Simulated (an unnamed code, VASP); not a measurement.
**Sb in two plane-wave programs**

Aim: how closely do two programs agree when they are given the same cell, functional and k mesh? The cell is taken from a series of runs on this material, whose earlier steps may have relaxed, scaled, displaced or heated it; both programs get it as it stands.

Method: plane waves, with VASP 6.6.1 beside it; LDA, in the unnamed code.

## (1) The starting structure

The cell holds 2 atoms: 2 Sb. Its edges and angles: a = 3.939 Å, b = 3.939 Å, c = 26.400 Å, α = 90.0°, β = 90.0°, γ = 120.0°. Vacuum lies along c.

Structure file:

```xyz
2
Lattice="3.9388 0.0000 0.0000 -1.9694 3.4111 0.0000 0.0000 0.0000 26.4000" Properties=species:S:1:pos:R:3
Sb    0.0000    2.2741   12.3761
Sb    1.9694    1.1370   14.0239
```

## (2) VASP: single point, LDA

A single point takes one fixed geometry, so differences don't come from the geometry; what else differs is listed under the comparison.

Lines of VASP's logs that name or quote its potential files are left out.

Input file INCAR:

```
SYSTEM = Sb
  PREC = Accurate
  ENCUT = 520
  EDIFF = 1E-7
  ISMEAR = -1
  SIGMA = 0.02
  LREAL = .FALSE.
  LASPH = .TRUE.
  NELM = 80
  ALGO = Normal
  ISIF = 2
  LWAVE = .FALSE.
  LCHARG = .FALSE.
  LDIPOL = .TRUE.
  IDIPOL = 3
  DIPOL = 0.5 0.5 0.500
  NBANDS = 12
```

Input file POSCAR:

```
Sb
1.0
    3.9387743527      0.0000000000      0.0000000000
   -1.9693871764      3.4110786492      0.0000000000
    0.0000000000      0.0000000000     26.4000000000
Sb
2
Direct
    0.3333333333      0.6666666667      0.4687919964
    0.6666666667      0.3333333333      0.5312080036
```

Input file KPOINTS:

```
regular mesh
0
G
  6 6 1
  0 0 0
```

The projector-augmented-wave data sets are Sb (LDA family, release 64).

Run with:

```
$ mpirun -np 1 vasp_std > vasp.out
```

Numbers of over 12 decimals in the logs are rounded to 6 here.

What it wrote:

```text
[banner, memory and clock lines left out]
POSCAR found type information on POSCAR Sb
 POSCAR found :  1 types and       2 ions
 LDA part: xc-table for (Slater(with rela. corr.)+CA(PZ))
 , standard interpolation
 POSCAR, INCAR and KPOINTS ok, starting setup
 FFT: planning ... GRIDC
 FFT: planning ... GRID_SOFT
 FFT: planning ... GRID
 WAVECAR not read
 entering main loop
N       E                     dE             d eps       ncg     rms          rms(c)
DAV:   1     0.606047986308E+02    0.60605E+02   -0.23608E+03   168   0.497E+02
DAV:   2    -0.278213067215E+01   -0.63387E+02   -0.58692E+02   260   0.836E+01
DAV:   3    -0.902078354897E+01   -0.62387E+01   -0.62153E+01   228   0.343E+01
DAV:   4    -0.917552998537E+01   -0.15475E+00   -0.15470E+00   200   0.672E+00
DAV:   5    -0.918164462358E+01   -0.61146E-02   -0.61144E-02   232   0.160E+00    0.349E+00
DAV:   6    -0.912189143822E+01    0.59753E-01   -0.30953E-02   200   0.793E-01    0.205E+00
DAV:   7    -0.908918785222E+01    0.32704E-01   -0.54277E-02   200   0.994E-01    0.138E-01
DAV:   8    -0.908907607703E+01    0.11178E-03   -0.20607E-03   228   0.258E-01    0.588E-02
DAV:   9    -0.908916263005E+01   -0.86553E-04   -0.23440E-04   216   0.732E-02    0.213E-02
DAV:  10    -0.908928954126E+01   -0.12691E-03   -0.48895E-05   208   0.278E-02    0.115E-02
DAV:  11    -0.908951149887E+01   -0.22196E-03   -0.16735E-04   188   0.403E-02    0.792E-03
DAV:  12    -0.908969348544E+01   -0.18199E-03   -0.29064E-05   200   0.164E-02    0.481E-03
DAV:  13    -0.908977915706E+01   -0.85672E-04   -0.59277E-06   208   0.751E-03    0.217E-03
DAV:  14    -0.908983912247E+01   -0.59965E-04   -0.32229E-06   212   0.454E-03    0.152E-03
DAV:  15    -0.908985782741E+01   -0.18705E-04   -0.12082E-06   220   0.246E-03    0.611E-04
DAV:  16    -0.908987179644E+01   -0.13969E-04   -0.47289E-07   208   0.169E-03    0.527E-04
DAV:  17    -0.908987817080E+01   -0.63744E-05   -0.23615E-07   188   0.117E-03    0.110E-04
DAV:  18    -0.908987887989E+01   -0.70909E-06   -0.68718E-09   204   0.273E-04    0.781E-05
DAV:  19    -0.908988005109E+01   -0.11712E-05   -0.37347E-08   188   0.348E-04    0.268E-05
DAV:  20    -0.908988014586E+01   -0.94773E-07   -0.67511E-10   184   0.692E-05
   1 F= -.90898801E+01 E0= -.90898801E+01  d E =-.506123E-10
```

Parts of OUTCAR (step 2):

```text
 ion  position               nearest neighbor table
   1  0.333  0.667  0.469-   2 2.81   2 2.81   2 2.81
   2  0.667  0.333  0.531-   1 2.81   1 2.81   1 2.81

----------------------------------------------------------------------------------------

  volume of cell :     354.6964

  direct lattice vectors                    reciprocal lattice vectors
     3.938774353  0.000000000  0.000000000     0.253886085  0.146581200  0.000000000
    -1.969387176  3.411078649  0.000000000     0.000000000  0.293162399  0.000000000
     0.000000000  0.000000000 26.400000000     0.000000000  0.000000000  0.037878788

 Following reciprocal coordinates:
            Coordinates               Weight
  0.000000  0.000000  0.000000      1.000000
  0.166667  0.000000  0.000000      6.000000
  0.333333  0.000000  0.000000      6.000000
  0.500000 -0.000000  0.000000      3.000000
  0.166667  0.166667  0.000000      6.000000
  0.333333  0.166667  0.000000     12.000000
  0.333333  0.333333  0.000000      2.000000
   k-points           NKPTS =      7   k-points in BZ     NKDIM =      7   number of bands    NBANDS=     12
   number of dos      NEDOS =    301   number of ions     NIONS =      2
   total plane-waves  NPLWV = 176400
   dimension x,y,z NGX =    30 NGY =   30 NGZ =  196
   dimension x,y,z NGXF=    60 NGYF=   60 NGZF=  392
   ions per type =               2
   NGX,Y,Z   is equivalent  to a cutoff of  12.66, 12.66, 12.34 a.u.
   NGXF,Y,Z  is equivalent  to a cutoff of  25.32, 25.32, 24.69 a.u.
 SYSTEM =  Sb
   PREC   = accura    normal or accurate (medium, high low for compatibility)
   ISTART =      0    job   : 0-new  1-cont  2-samecut
   ICHARG =      2    charge: 1-file 2-atom 10-const
   ISPIN  =      1    spin polarized calculation?
   LNONCOLLINEAR =      F non collinear calculations
   LSORBIT =      F    spin-orbit coupling
   LASPH  =      T    aspherical Exc in radial PAW
   ENCUT  =  520.0 eV  38.22 Ry    6.18 a.u.   7.32  7.32 49.09*2*pi/ulx,y,z
   NELM   =     80;   NELMIN=  2; NELMDL= -5     # of ELM steps
   EDIFF  = 0.1E-06   stopping-criterion for ELM
   LREAL  =      F    real-space projection
   EDIFFG = 0.1E-05   stopping-criterion for IOM
   NSW    =      0    number of steps for IOM
   IBRION =     -1    ionic relax: 0-MD 1-quasi-New 2-CG
   NFREE  =      0    steps in history (QN), initial steepest desc. (CG)
   ISIF   =      2    stress and relaxation
   ISYM   =      2    0-nonsym 1-usesym 2-fastsym
   POTIM  = 0.5000    time-step for ionic-motion
   TEBEG  =    0.0;   TEEND  =   0.0 temperature during run
   PSTRESS=    0.0 pullay stress
   NELECT =      10.0000    total number of electrons
   NUPDOWN=      -1.0000    fix difference up-down
   EMIN   =  10.00;   EMAX   =-10.00  energy-range for DOS
   EFERMI =   0.00;   METHOD = LEGACY
   ISMEAR =    -1;   SIGMA  =   0.02  broadening in eV -4-tet -1-fermi 0-gaus
   EFERMI_NEDOS =   21; number of points for ismear=-14 and -15
   IALGO  =     38    algorithm
   IMIX   =      4    mixing-type and parameters
     AMIX     =   0.40;   BMIX     =  1.00
     AMIX_MAG =   1.60;   BMIX_MAG =  1.00
  volume/ion in A,a.u.               =     177.35      1196.80
  Fermi-wavevector in a.u.,A,eV,Ry     =   0.498260  0.941575  3.377822  0.248263
  Thomas-Fermi vector in A             =   1.505157
   LORBIT       =      0    0 simple, 1 ext, 2 COOP (PROOUT), +10 PAW based schemes
   GGA     = CA    functional components
   LHFCALC =     F    Hartree Fock is set to
   AEXX    =    0.0000 exact exchange contribution
   IVDW    =     0    specifies the selected vdW correction
[...]
NGX is ok and might be reduce to    30
   NGX = 15   NGY = 15   NGZ = 99

 number of electron      10.0000001 magnetization

 dipolmoment           0.000000      0.000000     -0.000000 electrons x Angstroem

 Free energy of the ion-electron system (eV)
  ---------------------------------------------------
  PAW double counting   =       658.71762806     -551.91996049
  entropy T*S    EENTRO =        -0.00000000
  ext. energy  EPLUGINS =         0.00000000
  ---------------------------------------------------
  free energy    TOTEN  =        -9.08988015 eV

  energy without entropy =       -9.08988015  energy(sigma->0) =       -9.08988015

 E-fermi :  -2.3181

 val. band max:       -2.7813959547   @ k =   0.0000   0.0000   0.0000
 cond. band min:      -1.8782152547   @ k =   0.3333   0.0000   0.0000
 fundamental gap:      0.9031807000
 Fermi energy:        -2.3180841731

 k-point     1 :       0.0000    0.0000    0.0000
  band No.  band energies     occupation
      1     -14.9913      2.00000
      2      -9.5907      2.00000
      3      -3.9804      2.00000
      4      -2.7814      2.00000
      5      -2.7814      2.00000
      6      -1.0008      0.00000
      7       0.0601      0.00000
      8       0.0601      0.00000
      9       1.2959      0.00000
     10       1.6800      0.00000
     11       2.1381      0.00000
     12       2.4069      0.00000

 k-point     2 :       0.1667    0.0000    0.0000
  band No.  band energies     occupation
      1     -14.6565      2.00000
      2      -9.5193      2.00000
      3      -4.9137      2.00000
      4      -3.8022      2.00000
      5      -3.4390      2.00000
      6      -1.1113      0.00000
      7       0.5934      0.00000
      8       0.6385      0.00000
      9       1.7033      0.00000
     10       2.0456      0.00000
     11       2.4806      0.00000
     12       2.7604      0.00000

 k-point     3 :       0.3333    0.0000    0.0000
  band No.  band energies     occupation
      1     -13.7052      2.00000
      2      -9.9782      2.00000
      3      -6.4521      2.00000
      4      -4.2851      2.00000
      5      -3.9695      2.00000
      6      -1.8782      0.00000
      7       0.0363      0.00000
      8       0.8044      0.00000
      9       2.3811      0.00000
     10       2.5460      0.00000
     11       3.3482      0.00000
     12       3.6879      0.00000

------------------------ aborting loop because EDIFF is reached ----------------------------------------

 vacuum level on the upper side and lower side of the slab       (xc-potential included)        -0.008        -0.008

  FORCE on cell =-STRESS in cart. coord.  units (eV):
  Direction    XX          YY          ZZ          XY          YZ          ZX
  --------------------------------------------------------------------------------------
  augment   -35.73561   -35.73561   -36.19851     0.00000     0.00000    -0.00000
  -------------------------------------------------------------------------------------
  Total        0.9258067      0.9258067      0.2662395     -0.0000000      0.0000000      0.0000000
  in kB        4.1819048      4.1819048      1.2026143     -0.0000000      0.0000000      0.0000000
  external PRESSURE =       3.1888079 kB  Pullay stress =       0.0000000 kB

 VOLUME and BASIS-vectors are now :
 -----------------------------------------------------------------------------
  energy-cutoff  :      520.00
  volume of cell :      354.70
      direct lattice vectors                 reciprocal lattice vectors
     3.938774353  0.000000000  0.000000000     0.253886085  0.146581200  0.000000000
    -1.969387176  3.411078649  0.000000000     0.000000000  0.293162399  0.000000000
     0.000000000  0.000000000 26.400000000     0.000000000  0.000000000  0.037878788

 POSITION                                       TOTAL-FORCE (eV/Angst)
 -----------------------------------------------------------------------------------
     -0.00000      2.27405     12.37611         0.000000     -0.000000     -0.162828
      1.96939      1.13703     14.02389        -0.000000      0.000000      0.162828
 -----------------------------------------------------------------------------------
    total drift:                                0.000000     -0.000000     -0.000000

  FREE ENERGIE OF THE ION-ELECTRON SYSTEM (eV)
  ---------------------------------------------------
  free  energy   TOTEN  =        -9.0898801459 eV

  energy  without entropy=       -9.0898801458  energy(sigma->0) =       -9.08988015

 vacuum level on the upper side and lower side of the slab         1.944         1.944

[... 4 further parts left out ...]
```

## (3) the unnamed code: single point, LDA

The unnamed code runs on its default PAW (the set named soft_2) files.

The same cell, functional (in two slightly different forms), mesh and smearing now go to the unnamed code, which takes its cutoff from its data sets.

Input file input.yaml:

```yaml
crystal:
  lattice:
    - [3.9387743527, 0.0, 0.0]
    - [-1.9693871764, 3.4110786492, 0.0]
    - [0.0, 0.0, 26.4]
  atoms:
    - { symbol: Sb, position: [0.3333333333, 0.6666666667, 0.4687919964] }
    - { symbol: Sb, position: [0.6666666667, 0.3333333333, 0.5312080036] }
  periodic: [true, true, false]
kpoints:
  mp_grid: { grid: [6, 6, 1] }
  band_path:
    path:
      - [0.0, 0.0, 0.0]
      - [0.5, 0.0, 0.0]
      - [0.33333333, 0.33333333, 0.0]
      - [0.0, 0.0, 0.0]
    npoints: 10
hamiltonian:
  xc: lda
scf:
  occupations: { method: fermi_dirac, width: 0.02 }
  n_extra_bands: 173
output:
  eigenvalues: true
  forces: true
  stress: true
  fatbands: true
```

Run with:

```
$ dft run input.yaml --threads 16 --pin off --max-ram 29491MiB --backend cpu --events-out ev --progress --plain --runs-dir out
```

What it wrote:

```text
scf.n_extra_bands = 173 over 15 filled bands (N_el = 30.0): the run solves 188 bands
Engine: dft, x86_64-unknown-linux-gnu
Pseudopotentials: kind: paw
Pseudopotential: Sb, paw, valence charge 15, recommended cutoff 420 eV (normal), Sb.paw
Functional definition: SPW92
  exchange = slater_x
  correlation = pw_c
Crystal: 2 atoms, lattice volume = 354.696 Å³
Basis set: ecut = 420 eV, 7073 PW (Γ)
Bands: 188, of which v1, the nominal top of the filled ones, is band 15 counted from 1 (14 counted from 0)
Symmetry: 12 space group operations
Space group: P-3m1 (ITA 164), of the structure as read, at distance tolerance 7.1e-5 Å
k-points: 7 of 36
Non-local potential: Sb, projectors of the file, l = 0: 2, l = 1: 2, l = 2: 2, l = 3: 2
PAW form: soft (Blöchl's): semilocal exchange-correlation on the pseudo side does not see the compensation charge
PAW frozen core: Sb, regenerated for the run's functional, and the local potential with it (the file was generated under x = pbe(κ = 0.804, μ = 0.219515), c = pbe(β = 0.066725))
PAW one-centre angular grid: Sb, 590 points (default); XC on 64 Gauss nodes
Initial density: superposition of atomic densities (neutral atoms: chi_scale 0, normalization atom), corrected by the library's trained network
Initial wavefunctions: pseudopotential atomic-orbital guess
Functional: x = slater, c = lda
SCF iter   1: F=—  HF=-12671.132393 eV  |F-HF|=—  |Δ(HF+E_count)|=         —  Δρ=2.63e-3  dr2=1.63e-2  ethr=1.77e-3  ⟨swp⟩=5.9  Hψ=6856  notcnv=0  defer=788
preconditioner: auto → none  [insulator: Δε(μ)=0.935 eV  Ē_g=29.897 eV  σ=0.020 eV  W_gap=1.00  n_scr=14 (ndim 8)  ℏωp=6.2 eV  f_vac=0.771  D(μ)=0.00/eV (n_scr^D=0)  ε∞_Penn≈1.0]
SCF iter   2: F=—  HF=-12671.125562 eV  |F-HF|=—  |Δ(HF+E_count)|=   6.83e-3  Δρ=1.11e-3  dr2=1.73e-3  ethr=5.43e-5  ⟨swp⟩=2.3  Hψ=1597  notcnv=0  defer=1164
SCF iter   3: F=—  HF=-12671.125788 eV  |F-HF|=—  |Δ(HF+E_count)|=   2.26e-4  Δρ=2.56e-4  dr2=2.29e-4  ethr=5.78e-6  ⟨swp⟩=2.0  Hψ=296  notcnv=0  defer=1167
SCF iter   4: F=—  HF=-12671.125825 eV  |F-HF|=—  |Δ(HF+E_count)|=   3.78e-5  Δρ=6.40e-5  dr2=1.89e-5  ethr=7.63e-7  ⟨swp⟩=3.3  Hψ=308  notcnv=0  defer=1167
SCF iter   5: F=—  HF=-12671.125844 eV  |F-HF|=—  |Δ(HF+E_count)|=   1.89e-5  Δρ=1.41e-5  dr2=6.68e-7  ethr=6.30e-8  ⟨swp⟩=2.1  Hψ=1022  notcnv=0  defer=1168
SCF iter   6: F=-12671.125845 eV  HF=-12671.125845 eV  |F-HF|=3.47e-9  |Δ(HF+E_count)|=   4.64e-7  Δρ=2.30e-6  dr2=1.67e-8  ethr=3.33e-10  ⟨swp⟩=26.0  Hψ=16292  notcnv=0
SCF 1 converged in 6 iterations: F = -12671.125845 eV  dr2 = 1.67e-8
  greatest PAW one-centre occupation: 0.998 electrons in one spin orbital (limit 2), on the Sb atom at site 1 (counted from 0), in its partial waves of l = 2
NSCF: frozen V_eff on 31 k-points
SCF converged after 6 iterations
Free energy (F): -12671.125845 eV
Harris-Foulkes:  -12671.125845 eV  (|F-HF|=3.47e-9)
Internal energy: -12671.125845 eV  (E = F + TS)
E sigma→0 (E₀):  -12671.125845 eV
Fermi energy:    -4.245482 eV
--- Per-component energies (eV) ---
  E_band       = -763.292232
  E_kinetic    = 417.518273
  E_local      = -36520.679552  (includes V_loc(G=0)·N_el)
  E_nonlocal   = 733.084074
  E_hartree    = 17895.946346
  E_xc         = -275.427676
  E_vxc        = -194.231981  (∫ρ·V_xc dr)
  E_paw        = -8853.392387  (= ΣΔE_a)
  E_vpaw       = -990.875312  (= ΣTr[D̂ρ^β])
  E_aug_tail   = -0.000004  (compensation charges beyond the density's cutoff)
  E_ewald      = 13930.707434
  E_core_change = 1.117647  (= ΣΔE_core)
  E_smearing   = -0.000000  (= −TS)
  E_closure    = 0.000000  (closes the sum)
  Σ components = -12671.125845   (vs F -12671.125845, Δ=0.00e0)
--- Forces (eV/Å), atoms counted from 1 ---
  atom   1  Sb     0.00000000     0.00000000     0.00006819
  atom   2  Sb    -0.00000000    -0.00000000    -0.00006819
  max |Σ_I F_I| component: 1.85e-17 eV/Å
--- 2D stress c σ (N/m, compression-positive) ---
        0.936449       0.000000       0.000000
        0.000000       0.936449       0.000000
        0.000000       0.000000       0.000000
  P = ½ c Tr σ = 0.9364 N/m
--- Band table (eV; the first three rows and the last of 7) ---
  k-point 0: bands = [... 11 lower, -11.5875, -5.9293, -4.6772, -4.6772, -2.8985, -1.8479 (-1.8479°), -1.8479 (-1.8479°), -0.6268 (-0.6297°), ... 169 higher]
  k-point 1: bands = [... 11 lower, -11.5158, -6.7990, -5.7556, -5.3321, -3.0252, -1.3292, -1.2909, -0.2116, ... 169 higher]
  k-point 2: bands = [... 11 lower, -11.9436, -8.3613, -6.1753, -5.9305, -3.7891, -1.8603, -1.1295, 0.4696, ... 169 higher]
  k-point 6: bands = [... 11 lower, -13.6620, -8.8686, -6.9654, -6.9654, -3.7722, -1.3420, -1.3420, 1.6364, ... 169 higher]
  ° read free of the cell's end (the report's vacuum.weakly_bound_levels)
```

Wall time 10 s (16 threads of Intel Xeon 6975P-C (Granite Rapids), shared host); peak memory 3.6 GiB.

Reading the cycles: dr2 is the Hartree energy of the density residual (eV), the measure of convergence; HF is the Harris–Foulkes estimate of the energy, which meets the free energy F at convergence.

## (4) Side by side

Known differences besides the potentials themselves: the two LDA forms differ slightly; the unnamed code cuts the interaction across the vacuum, VASP repeats the sheet with a dipole correction (LDIPOL); the data sets hold 30 valence electrons in the unnamed code (on its default PAW (the set named soft_2) files) and 10 in VASP; the cutoff is 420 eV in the unnamed code and 520 eV in VASP; VASP's log shows a relativistic correction to its local exchange, the unnamed code's none. Total energies have different zeros and are not compared.

Both answers:

```csv
quantity,unnamed code,VASP,difference
gap on the k mesh (eV),0.888,0.903,-0.015
```

Forces (eV/Å; atoms numbered as in POSCAR):

```csv
atom,"unnamed code x, y, z","VASP x, y, z"
Sb1,"0.000, 0.000, 0.000","0.000, 0.000, -0.163"
Sb2,"0.000, 0.000, 0.000","0.000, 0.000, 0.163"
```

The forces differ by 94 meV/Å r.m.s., where the r.m.s. force is 0.000 eV/Å in the unnamed code and 0.094 eV/Å in VASP: the atoms lie near their places of rest in the unnamed code, so a percentage would say little (all taken over all components). A gap on the mesh is an upper bound, since the band edges may lie between its points. Where the cell holds vacuum, a pressure given here is an average over it and none of the material.

## (5) Outcome

| Item | Value |
| --- | --- |
| r.m.s. force difference (single point, LDA) | 94 meV/Å |

**Reading.** The r.m.s. force difference is 94 meV/Å (single point, LDA), beyond the 12 meV/Å picked in this series as the mark of a large difference. The data sets hold unlike numbers of valence electrons (30 in the unnamed code and 10 in VASP), so part of the differences may come from the potentials. What causes the difference of the single point, LDA pair stays open here. Such differences can come from data sets, numerical settings and the points named under the comparisons, not from the functional's error against experiment.

[Lines on the potential files, build, host, timing and source positions are cut from VASP's logs without a mark.]

[Logs are printed without paths, hosts, clocks, repeated set-up lines and the standing remarks that a program may print on its own settings, such as how far it seeks lower states.]

[Hosts, paths, dates, database ids (printed as entryN), source tags and the programs' standing remarks are cut or masked in the printed files.]

[VASP runs that did not converge can be left out without a line of their own.]
